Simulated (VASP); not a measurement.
Here is the system:

```yaml
crystal:
  lattice:
    - [0.03035, 3.03535, 3.03535]
    - [3.06571, 0.00000, 3.06571]
    - [3.03535, 3.03535, 0.03035]
  atoms:
    - { symbol: Cu, position: [0.00000, 0.00000, 0.00000] }
    - { symbol: I, position: [0.25000, 0.25000, 0.25000] }
```

All values below come from PBE GGA, VASP's PBE PAW potentials (set 64) (plane waves; VASP). Run with 480 eV cut-off, 8×8×8 Γ-centred mesh, Gaussian smearing of 0.050 eV, potentials Cu I.

Unless said otherwise, spin-orbit coupling is left out, though it shifts the bands of the heavy elements here.

Task: Estimate the energy per atom (σ→0), band gap (on the k-mesh) with the smallest direct gap where there is one.

Result: 
```yaml
band gap (on the k-mesh): 1.11 eV
smallest direct gap (on the k-mesh): 1.11 eV
energy per atom (σ→0): -2.780 eV/atom
```

The compound is CuI in the zinc blende structure. This cell was strained or had an atom moved on purpose.
